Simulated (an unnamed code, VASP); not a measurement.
# NbRu in two plane-wave programs, part 2 of 3

Aim: how closely do two programs agree when they are given the same cell, functional and k mesh? The structure shown is the end of the VASP relaxation below.

VASP 6.6.1 and the unnamed code.

So far: The structure; VASP: relaxation, r2SCAN.

## (3) the unnamed code: single point, r2SCAN

Level of this step: the unnamed code beside VASP: Kohn-Sham DFT, plane waves, r2SCAN (unnamed code).

The unnamed code runs on its default PAW (the set named soft_2) files.

The same cell, functional, mesh and smearing now go to the unnamed code, which takes its cutoff from its data sets.

input.yaml reads:

```yaml
crystal:
  lattice:
    - [3.0, 0.0, 0.0]
    - [0.0, 3.0, 0.0]
    - [0.0, 0.0, 26.83]
  atoms:
    - { symbol: Ru, position: [0.5, 0.5, 0.27953783] }
    - { symbol: Ru, position: [0.5, 0.5, 0.40551621] }
    - { symbol: Ru, position: [0.5, 0.5, 0.53817587] }
    - { symbol: Ru, position: [0.5, 0.5, 0.65912922] }
    - { symbol: Nb, position: [0.0, 0.0, 0.34252702] }
    - { symbol: Nb, position: [0.0, 0.0, 0.4685054] }
    - { symbol: Nb, position: [0.0, 0.0, 0.59793008] }
    - { symbol: Nb, position: [0.0, 0.0, 0.72508307] }
hamiltonian:
  xc: r2scan
  pseudopotentials: { kind: paw }
kpoints:
  mp_grid: { grid: [9, 9, 1] }
scf:
  occupations: { method: methfessel_paxton, width: 0.1 }
  n_extra_bands: 6
efield:
  axis: 3
  dipole_correction: true
  ramp_width: 0.04
output:
  forces: true
  eigenvalues: true
```

Launch:

```console
> dft run input.yaml --threads 4 --pin off --max-ram 9216MiB --backend cpu --events-out ev --progress --plain --runs-dir out
```

Numbers of over 12 decimals in the logs are rounded to 6 here.

What it wrote:

```text
scf.n_extra_bands = 6 over 58 filled bands (N_el = 116.0): the run solves 64 bands
Engine: dft, x86_64-unknown-linux-gnu
Pseudopotentials: kind: paw
Pseudopotential: Ru, paw, valence charge 16, recommended cutoff 500 eV (meta_gga), Ru.paw
Pseudopotential: Nb, paw, valence charge 13, recommended cutoff 500 eV (meta_gga), Nb.paw
Functional definition: r2SCAN
  parameter k0 = 0.174
  parameter k1 = 0.065
  parameter a1 = 4.9479
  exchange = r2scan_x(k0 = k0, k1 = k1, a1 = a1)
  correlation = r2scan_c
Crystal: 8 atoms, lattice volume = 241.470 Å³
Basis set: ecut = 500 eV, 6185 PW (Γ), exchange–correlation on 96×96×800 points (64 copies of the dense FFT grid, shifted against one another)
Bands: 64, of which v1, the nominal top of the filled ones, is band 58 counted from 1 (57 counted from 0)
Symmetry: 8 space group operations
Space group: P4mm (ITA 99), of the structure as read, at distance tolerance 6.2e-5 Å
k-points: 15 of 81
Non-local potential: Ru, projectors of the file, l = 0: 3, l = 1: 2, l = 2: 2, l = 3: 1
Non-local potential: Nb, projectors of the file, l = 0: 3, l = 1: 2, l = 2: 2, l = 3: 1
PAW form: soft (Blöchl's): semilocal exchange-correlation on the pseudo side does not see the compensation charge
PAW frozen core: Ru, regenerated for the run's functional (the file was generated under x = pbe(κ = 0.804, μ = 0.219515), c = pbe(β = 0.066725))
PAW frozen core: Nb, regenerated for the run's functional (the file was generated under x = pbe(κ = 0.804, μ = 0.219515), c = pbe(β = 0.066725))
PAW one-centre angular grid: Ru, 590 points (default); XC on 160 Gauss nodes
PAW one-centre angular grid: Nb, 590 points (default); XC on 160 Gauss nodes
Initial density: superposition of atomic densities (neutral atoms: chi_scale 0, normalization atom), corrected by the library's trained network
Initial wavefunctions: pseudopotential atomic-orbital guess
Functional: x = r2scan, c = r2scan; τ floored in thin density (d = 2e-4 eV/Å³)
SCF iter   1: F=—  HF=-41816.262013 eV  |F-HF|=—  |Δ(HF+E_count)|=         —  Δρ=2.83e-2  dr2=6.20e1  dr2_τ=2.87e-1  ethr=1.77e-3  p=-0.059 e·Å  D=-4.45e-2 V/Å  ΔV_dip=1.19 eV  dr2_dipole=5.48e1  V_vac-E_F(+/−)=4.96/3.77 eV  ⟨swp⟩=7.9  Hψ=4650  notcnv=0
efield: sawtooth ramp at fractional position 0.9823 (placed from the atoms, in the widest stretch of the axis that holds none; the zero of the levels goes with the place), width 0.0400; the density the first Hamiltonian is built on has a dipole p = -0.059 e·Å; the dipole correction subtracts the counter field D = -4.45e-2 V/Å, which shifts the + side's vacuum level by +1.19 eV against the − side's; the planar-averaged density in the ramp window peaks in size at 9.6e-5 e/Å³
preconditioner: auto → LDOS  [metal: Δε(μ)=0.023 eV  Ē_g=3.773 eV  σ=0.100 eV  W_gap=0.19  n_scr=64 (ndim 8)  ℏωp=17.2 eV  f_vac=0.428  D(μ)=5.83/eV (n_scr^D=16)  β→1.0]
SCF iter   2: F=—  HF=-41816.303654 eV  |F-HF|=—  |Δ(HF+E_count)|=   4.16e-2  S|Δr|=    0.00e0  Δρ=4.24e-2  dr2=5.12e1  dr2_τ=9.63e-1  ethr=1.77e-3  p=0.004 e·Å  D=3.29e-3 V/Å  ΔV_dip=-0.09 eV  dr2_dipole=4.43e1  V_vac-E_F(+/−)=4.10/4.18 eV  ⟨swp⟩=2.8  Hψ=1869  notcnv=0  defer=4
SCF iter   3: F=—  HF=-41815.766888 eV  |F-HF|=—  |Δ(HF+E_count)|=   5.37e-1  S|Δr|=    0.00e0  Δρ=1.73e-2  dr2=1.06e1  dr2_τ=1.39e-2  ethr=1.77e-3  p=-0.005 e·Å  D=-3.86e-3 V/Å  ΔV_dip=0.10 eV  dr2_dipole=8.47e0  V_vac-E_F(+/−)=4.32/4.21 eV  ⟨swp⟩=2.3  Hψ=1551  notcnv=0  defer=6
SCF iter   4: F=—  HF=-41815.681072 eV  |F-HF|=—  |Δ(HF+E_count)|=   8.58e-2  S|Δr|=    0.00e0  Δρ=5.60e-3  dr2=2.04e0  dr2_τ=1.82e-2  ethr=1.77e-3  p=-0.027 e·Å  D=-2.03e-2 V/Å  ΔV_dip=0.55 eV  dr2_dipole=1.45e0  V_vac-E_F(+/−)=4.75/4.21 eV  ⟨swp⟩=2.1  Hψ=1294  notcnv=0  defer=8
SCF iter   5: F=—  HF=-41815.673821 eV  |F-HF|=—  |Δ(HF+E_count)|=   7.25e-3  S|Δr|=    0.00e0  Δρ=1.96e-3  dr2=4.56e-2  dr2_τ=1.23e-3  ethr=1.76e-3  p=-0.020 e·Å  D=-1.50e-2 V/Å  ΔV_dip=0.40 eV  dr2_dipole=4.71e-3  V_vac-E_F(+/−)=4.68/4.27 eV  ⟨swp⟩=1.1  Hψ=1054  notcnv=0  defer=7
SCF iter   6: F=—  HF=-41815.667872 eV  |F-HF|=—  |Δ(HF+E_count)|=   5.95e-3  S|Δr|=    0.00e0  Δρ=7.81e-4  dr2=4.03e-3  dr2_τ=3.40e-4  ethr=3.93e-5  p=-0.020 e·Å  D=-1.52e-2 V/Å  ΔV_dip=0.41 eV  dr2_dipole=2.74e-3  V_vac-E_F(+/−)=4.70/4.29 eV  ⟨swp⟩=2.3  Hψ=1377  notcnv=0  defer=8
SCF iter   7: F=—  HF=-41815.669390 eV  |F-HF|=—  |Δ(HF+E_count)|=   1.52e-3  S|Δr|=    0.00e0  Δρ=3.72e-4  dr2=2.25e-3  dr2_τ=2.01e-5  ethr=3.48e-6  p=-0.021 e·Å  D=-1.56e-2 V/Å  ΔV_dip=0.42 eV  dr2_dipole=4.54e-4  V_vac-E_F(+/−)=4.71/4.29 eV  ⟨swp⟩=2.1  Hψ=1279  notcnv=0  defer=8
SCF iter   8: F=—  HF=-41815.669941 eV  |F-HF|=—  |Δ(HF+E_count)|=   5.52e-4  S|Δr|=    0.00e0  Δρ=2.28e-4  dr2=5.43e-4  dr2_τ=1.26e-5  ethr=1.94e-6  p=-0.021 e·Å  D=-1.56e-2 V/Å  ΔV_dip=0.42 eV  dr2_dipole=2.72e-5  V_vac-E_F(+/−)=4.73/4.31 eV  ⟨swp⟩=2.3  Hψ=1237  notcnv=0  defer=8
SCF iter   9: F=—  HF=-41815.670090 eV  |F-HF|=—  |Δ(HF+E_count)|=   1.49e-4  S|Δr|=    0.00e0  Δρ=9.17e-5  dr2=6.54e-5  dr2_τ=1.42e-6  ethr=4.68e-7  p=-0.021 e·Å  D=-1.57e-2 V/Å  ΔV_dip=0.42 eV  dr2_dipole=2.54e-5  V_vac-E_F(+/−)=4.73/4.31 eV  ⟨swp⟩=2.1  Hψ=1329  notcnv=0  defer=8
SCF iter  10: F=—  HF=-41815.670015 eV  |F-HF|=—  |Δ(HF+E_count)|=   7.52e-5  S|Δr|=    0.00e0  Δρ=4.59e-5  dr2=3.78e-5  dr2_τ=6.33e-7  ethr=5.64e-8  p=-0.021 e·Å  D=-1.58e-2 V/Å  ΔV_dip=0.42 eV  dr2_dipole=1.14e-6  V_vac-E_F(+/−)=4.73/4.31 eV  ⟨swp⟩=2.7  Hψ=1406  notcnv=0  defer=8
SCF iter  11: F=—  HF=-41815.670019 eV  |F-HF|=—  |Δ(HF+E_count)|=   4.43e-6  S|Δr|=    0.00e0  Δρ=2.28e-5  dr2=8.14e-6  dr2_τ=1.97e-7  ethr=3.26e-8  p=-0.021 e·Å  D=-1.58e-2 V/Å  ΔV_dip=0.42 eV  dr2_dipole=2.30e-6  V_vac-E_F(+/−)=4.73/4.31 eV  ⟨swp⟩=2.0  Hψ=1111  notcnv=0  defer=8
SCF iter  12: F=—  HF=-41815.670021 eV  |F-HF|=—  |Δ(HF+E_count)|=   1.29e-6  S|Δr|=    0.00e0  Δρ=1.20e-5  dr2=4.89e-6  dr2_τ=4.65e-8  ethr=7.02e-9  p=-0.021 e·Å  D=-1.58e-2 V/Å  ΔV_dip=0.42 eV  dr2_dipole=2.41e-6  V_vac-E_F(+/−)=4.73/4.31 eV  ⟨swp⟩=2.1  Hψ=1259  notcnv=0  defer=8
SCF iter  13: F=—  HF=-41815.670021 eV  |F-HF|=—  |Δ(HF+E_count)|=   5.09e-7  S|Δr|=    0.00e0  Δρ=9.62e-6  dr2=6.66e-7  dr2_τ=7.33e-8  ethr=4.22e-9  p=-0.021 e·Å  D=-1.58e-2 V/Å  ΔV_dip=0.42 eV  dr2_dipole=2.16e-9  V_vac-E_F(+/−)=4.73/4.31 eV  ⟨swp⟩=2.1  Hψ=1145  notcnv=0  defer=8
SCF iter  14: F=-41815.670021 eV  HF=-41815.670021 eV  |F-HF|=4.35e-8  |Δ(HF+E_count)|=   1.14e-9  S|Δr|=    0.00e0  Δρ=2.61e-6  dr2=2.41e-8  dr2_τ=1.97e-9  ethr=8.62e-11  p=-0.021 e·Å  D=-1.58e-2 V/Å  ΔV_dip=0.42 eV  dr2_dipole=1.93e-9  V_vac-E_F(+/−)=4.73/4.31 eV  ⟨swp⟩=7.5  Hψ=4700  notcnv=0
SCF 1 converged in 14 iterations: F = -41815.670021 eV  dr2 = 2.41e-8
  greatest PAW one-centre occupation: 1.001 electrons in one spin orbital (limit 2), on the Nb atom at site 6 (counted from 0), in its partial waves of l = 0
SCF converged after 14 iterations
Stability not checked: this state was not tested for a lower state beside it, because cold or Methfessel-Paxton smearing, or corrected tetrahedra, fill the levels in a way that the test cannot read (fill_not_monotonic; see scf.lower_state_search)
Free energy (F): -41815.670021 eV
Harris-Foulkes:  -41815.670021 eV  (|F-HF|=4.35e-8)
Internal energy: -41815.671104 eV  (E = F + TS)
E sigma→0 (E₀):  -41815.670292 eV
Entropy (-TS):   0.001083 eV (0.135 meV/atom)
Fermi energy:    8.706159 eV
Dipole field:    D = -0.015701 V/Å  (p = -0.020952 e·Å, saw-weighted, corrected)
Work function:   Φ+ = 4.7314 eV   Φ− = 4.3102 eV
Levels:          The Fermi level and band energies are counted from a zero that moves with the ramp; work functions are not
--- Per-component energies (eV) ---
  E_band       = -2031.502287
  E_kinetic    = 3634.848321
  E_local      = -154901.957475  (includes V_loc(G=0)·N_el)
  E_nonlocal   = 1850.081753
  E_hartree    = 75306.293232
  E_xc         = -1413.896810
  E_vxc        = -2012.329576  (∫ρ·V_xc dr)
  E_paw        = -26278.062901  (= ΣΔE_a)
  E_vpaw       = -1349.565740  (= ΣTr[D̂ρ^β])
  E_aug_tail   = 0.000376  (compensation charges beyond the density's cutoff)
  E_vtau       = 135.015919  (kinetic-family band-sum trace: ∫τ·v_τ [+ j·A + Jᵃ·Aᵃ] dr)
  E_efield     = 0.000164  (sawtooth field / dipole correction)
  E_vefield    = -0.171408  (∫n·V_field dr)
  E_ewald      = 59989.035781
  E_core_change = -2.013545  (= ΣΔE_core)
  E_smearing   = 0.001083  (= −TS)
  E_closure    = 0.000000  (closes the sum)
  Σ components = -41815.670021   (vs F -41815.670021, Δ=0.00e0)
--- Forces (eV/Å), atoms counted from 1 ---
  atom   1  Ru     0.00000000    -0.00000000     2.21854089
  atom   2  Ru    -0.00000000     0.00000000    -0.24317743
  atom   3  Ru     0.00000000    -0.00000000     0.04880991
  atom   4  Ru    -0.00000000    -0.00000000    -0.02717102
  atom   5  Nb    -0.00000000     0.00000000    -2.45781991
  atom   6  Nb     0.00000000     0.00000000     0.48212408
  atom   7  Nb    -0.00000000     0.00000000    -0.01080200
  atom   8  Nb    -0.00000000     0.00000000    -0.01051222
  max |Σ_I F_I| component: 7.70e-6 eV/Å
--- Band table (eV; the first three rows and the last of 15) ---
  k-point 0: bands = [... 54 lower, 7.8238, 7.8238, 7.9555, 8.3273, 8.3474, 8.6915, 8.8510, 8.9154, ... 2 higher]
  k-point 1: bands = [... 54 lower, 7.5520, 7.7355, 7.9724, 8.4379, 8.5827, 8.6542, 8.6802, 8.9776, ... 2 higher]
  k-point 2: bands = [... 54 lower, 7.7441, 7.8985, 8.0966, 8.2345, 8.3311, 8.6630, 8.8688, 8.9309, ... 2 higher]
  k-point 14: bands = [... 54 lower, 9.0121, 9.3980, 9.4255, 9.5651, 9.7481, 9.7983, 10.0766, 10.1905, ... 2 higher]
```

Elapsed: 9.2 s, on 4 threads of Intel Xeon Platinum 8559C (Emerald Rapids), shared host; peak memory 1.2 GiB.

The column dr2 measures how far the density is from self-consistency, as an energy; F and HF (Harris–Foulkes) agree once it is small.

## (4) Comparison

Known differences besides the potentials themselves: VASP keeps PBE cores, the unnamed code makes them for the functional; the data sets hold 116 valence electrons in the unnamed code (default PAW (the set named soft_2) files) and 108 in VASP; the cutoff is 500 eV in the unnamed code and 300 eV in VASP (PREC = Normal). Total energies have different zeros and are not compared.

Forces (eV/Å; atoms numbered as in POSCAR):

```csv
atom,"unnamed code x, y, z","VASP x, y, z"
Ru1,"0.000, 0.000, 2.219","0.000, 0.000, 2.155"
Ru2,"0.000, 0.000, -0.243","0.000, 0.000, -0.234"
Ru3,"0.000, 0.000, 0.049","0.000, 0.000, 0.007"
Ru4,"0.000, 0.000, -0.027","0.000, 0.000, -0.001"
Nb5,"0.000, 0.000, -2.458","0.000, 0.000, -2.452"
Nb6,"0.000, 0.000, 0.482","0.000, 0.000, 0.501"
Nb7,"0.000, 0.000, -0.011","0.000, 0.000, -0.003"
Nb8,"0.000, 0.000, -0.011","0.000, 0.000, 0.026"
```

The forces differ by 19 meV/Å r.m.s., which is 2.8 % of the r.m.s. force of 0.68 eV/Å (both taken over all components, held atoms included).

## (5) the unnamed code: band structure, r2SCAN

A single point gives forces, pressure and levels at one fixed geometry, so differences don't come from the geometry; what else differs is listed under the comparison.

input.yaml reads:

```yaml
crystal:
  lattice:
    - [3.0, 0.0, 0.0]
    - [0.0, 3.0, 0.0]
    - [0.0, 0.0, 26.83]
  atoms:
    - { symbol: Ru, position: [0.5, 0.5, 0.27953783] }
    - { symbol: Ru, position: [0.5, 0.5, 0.40551621] }
    - { symbol: Ru, position: [0.5, 0.5, 0.5381758717] }
    - { symbol: Ru, position: [0.5, 0.5, 0.6591292228] }
    - { symbol: Nb, position: [0.0, 0.0, 0.34252702] }
    - { symbol: Nb, position: [0.0, 0.0, 0.4685054] }
    - { symbol: Nb, position: [0.0, 0.0, 0.5979300815] }
    - { symbol: Nb, position: [0.0, 0.0, 0.7250830677] }
hamiltonian:
  xc: r2scan
  pseudopotentials: { kind: paw }
kpoints:
  mp_grid: { grid: [9, 9, 1] }
  band_path:
    path:
      - [0.5, 0.5, 0.0]
      - [0.46154, 0.46154, 0.0]
      - [0.42308, 0.42308, 0.0]
      - [0.34615, 0.34615, 0.0]
      - [0.30769, 0.30769, 0.0]
      - [0.23077, 0.23077, 0.0]
      - [0.19231, 0.19231, 0.0]
      - [0.15385, 0.15385, 0.0]
      - [0.07692, 0.07692, 0.0]
      - [0.03846, 0.03846, 0.0]
      - [0.0, 0.0, 0.0]
      - [0.0, 0.03846, 0.0]
      - [0.0, 0.07692, 0.0]
      - [0.0, 0.15385, 0.0]
      - [0.0, 0.19231, 0.0]
      - [0.0, 0.26923, 0.0]
      - [0.0, 0.30769, 0.0]
      - [0.0, 0.38462, 0.0]
      - [0.0, 0.42308, 0.0]
      - [0.0, 0.46154, 0.0]
      - [0.0, 0.5, 0.0]
      - [0.03846, 0.5, 0.0]
      - [0.11538, 0.5, 0.0]
      - [0.15385, 0.5, 0.0]
      - [0.19231, 0.5, 0.0]
      - [0.26923, 0.5, 0.0]
      - [0.30769, 0.5, 0.0]
      - [0.38462, 0.5, 0.0]
      - [0.42308, 0.5, 0.0]
      - [0.5, 0.5, 0.0]
    npoints: 1
scf:
  occupations: { method: methfessel_paxton, width: 0.1 }
  n_extra_bands: 10
efield:
  axis: 3
  dipole_correction: true
  ramp_width: 0.04
output:
  forces: true
  eigenvalues: true
```

What it wrote:

```text
[...]
Crystal: 8 atoms, lattice volume = 241.470 Å³
Basis set: ecut = 500 eV, 6185 PW (Γ), exchange–correlation on 96×96×800 points (64 copies of the dense FFT grid, shifted against one another)
Bands: 68, of which v1, the nominal top of the filled ones, is band 58 counted from 1 (57 counted from 0)
Symmetry: 8 space group operations
[...]
k-point 0: bands = [... 54 lower, 7.8238, 7.8238, 7.9555, 8.3273, 8.3474, 8.6915, 8.8510, 8.9154, ... 6 higher]
  k-point 1: bands = [... 54 lower, 7.5520, 7.7355, 7.9724, 8.4379, 8.5827, 8.6542, 8.6802, 8.9776, ... 6 higher]
  k-point 2: bands = [... 54 lower, 7.7441, 7.8985, 8.0966, 8.2344, 8.3311, 8.6630, 8.8688, 8.9309, ... 6 higher]
  k-point 14: bands = [... 54 lower, 9.0121, 9.3980, 9.4254, 9.5651, 9.7481, 9.7983, 10.0766, 10.1905, ... 6 higher]
[key lines of the parts left out:]
SCF converged after 14 iterations
Free energy (F): -41815.670021 eV
Fermi energy:    8.706154 eV
Dipole field:    D = -0.015674 V/Å  (p = -0.020916 e·Å, saw-weighted, corrected)
Work function:   Φ+ = 4.7310 eV   Φ− = 4.3105 eV
```

The job ended after 16 s (4 threads; peak memory 1.3 GiB).

(Continued in part 3 of 3.)

[Lines on the potential files, build, host, timing and source positions are cut from VASP's logs without a mark.]

[Logs are printed without paths, hosts, clocks, repeated set-up lines and the standing remarks that a program may print on its own settings, such as how far it seeks lower states.]

[Hosts, paths, dates, database ids (printed as entryN), source tags and the programs' standing remarks are cut or masked in the printed files.]
